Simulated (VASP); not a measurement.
VASP runs on MgSe (rock salt) share one base input (PBE GGA, plane waves, VASP's PBE PAW potentials (set 64)) and change the settings named in each case.

### KPOINTS
```
Automatic mesh
0
Gamma
8 8 8
0 0 0
```

**POSCAR**
```
MgSe
1
    0.0000000000     2.7966740000     2.7669260000
    2.6550040000     0.0000000000     2.7669260000
    2.6550040000     2.7966740000     0.0000000000
Mg Se
1 1
Direct
  0.0000000000   0.0000000000   0.0000000000
  0.4936130000   0.5063870000   0.5063870000
```

### INCAR
```
LREAL = F
ALGO = Normal
SIGMA = 0.05   # width (eV)
EDIFF = 1E-6
LCHARG = F
PREC = Accurate
LWAVE = F
NELM = 100   # most electronic steps
LMAXMIX = 4
LASPH = T   # aspherical one-centre terms
ISIF = 2
GGA = PE
ENCUT = 400
SYSTEM = MgSe
ISMEAR = 0   # Gaussian
```

POTCAR, in this order: Mg Se (PBE.64 set). Program: vasp_std.

| change | E(σ→0) (eV/atom) |
|---|---|
| base run | -3.7342 |
| ENCUT = 800, POTCAR Mg_sv Se (PBE.64 set) | -3.7365 |
| ENCUT = 520, POTCAR Mg_pv Se (PBE.64 set) | -3.7306 |
| ENCUT = 520, POTCAR Mg Se_GW (PBE.64 set) | -3.7356 |
| ENCUT = 520 | -3.7343 |
| ENCUT = 800 | -3.7344 |
 Energies of different potentials or functionals have different zeros.

Left out are runs that ran out of time, are held back, or changed the cell or the kind of run, fixed moments of cells without a moment, rows past the twelfth, gaps on odd meshes, pressures of charged cells and columns that move by less than the noise.

The compound is MgSe in the rock salt structure. The cell was not relaxed at this level, it is distorted from the ideal structure.
